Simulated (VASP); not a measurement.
A convergence study with VASP on Hf (hcp): a few settings are varied, all else stays as given below, so the limit is that of these other settings. The cell's lengths are 1 % over those of the tabulated start and one atom is moved, so it is off equilibrium.

```xyz
2
Lattice="1.6110 -2.7902 0.0000 1.6110 2.7902 0.0000 0.0000 0.0000 5.1005" Properties=species:S:1:pos:R:3 pbc="T T T"
Hf     1.6110     0.9301     1.2751
Hf     1.6716    -0.9301     3.8254
```

The numbers are results of LDA (Ceperley-Alder, Perdew-Zunger), VASP's LDA PAW potentials (set 64) (plane waves; VASP 6.6.1), not measurements. The last row used: LREAL = Auto, 600 eV cut-off, 11×11×6 Γ-centred mesh, first-order Methfessel-Paxton smearing of 0.10 eV, potentials Hf_pv.

```
setting                                        E (eV/atom)  pressure (GPa)  largest force (eV/Å)  plane waves
---------------------------------------------  -----------  --------------  --------------------  -----------
ENCUT = 300, LREAL = .FALSE., PREC = Normal       -10.6220          -10.05                 0.106          557
ENCUT = 400, LREAL = .FALSE., PREC = Normal       -10.6227           -9.80                 0.105          842
ENCUT = 500, LREAL = .FALSE., PREC = Normal       -10.6231           -9.75                 0.105         1194
ENCUT = 600, LREAL = .FALSE., PREC = Normal       -10.6232           -9.74                 0.105         1562
ENCUT = 300, LREAL = .FALSE., PREC = Accurate     -10.6220          -10.05                 0.106          557
ENCUT = 400, LREAL = .FALSE., PREC = Accurate     -10.6227           -9.80                 0.105          842
ENCUT = 500, LREAL = .FALSE., PREC = Accurate     -10.6231           -9.75                 0.105         1194
ENCUT = 600, LREAL = .FALSE., PREC = Accurate     -10.6232           -9.74                 0.105         1562
ENCUT = 300, LREAL = Auto, PREC = Normal                 ?          -10.05                 0.106          557
ENCUT = 400, LREAL = Auto, PREC = Normal          -10.6226           -9.81                 0.105          842
ENCUT = 500, LREAL = Auto, PREC = Normal          -10.6232           -9.74                 0.104         1194
ENCUT = 600, LREAL = Auto, PREC = Normal          -10.6233           -9.74                 0.105         1562
ENCUT = 300, LREAL = Auto, PREC = Accurate               ?          -10.05                 0.106          557
ENCUT = 400, LREAL = Auto, PREC = Accurate        -10.6229           -9.80                 0.105          842
ENCUT = 500, LREAL = Auto, PREC = Accurate        -10.6234           -9.75                 0.106         1194
ENCUT = 600, LREAL = Auto, PREC = Accurate        -10.6235           -9.74                 0.105         1562
```

Task: Fill in the missing entries.

Result: 
- ENCUT = 300, LREAL = Auto, PREC = Accurate, E (eV/atom): -10.6224
- ENCUT = 300, LREAL = Auto, PREC = Normal, E (eV/atom): -10.6222

Left out are rungs that failed or repeat a setting and relaxations that didn't move; long series are thinned to 24 rows.

The compound is Hf in the hcp structure. The cell was not relaxed at this level, it is distorted from the ideal structure.
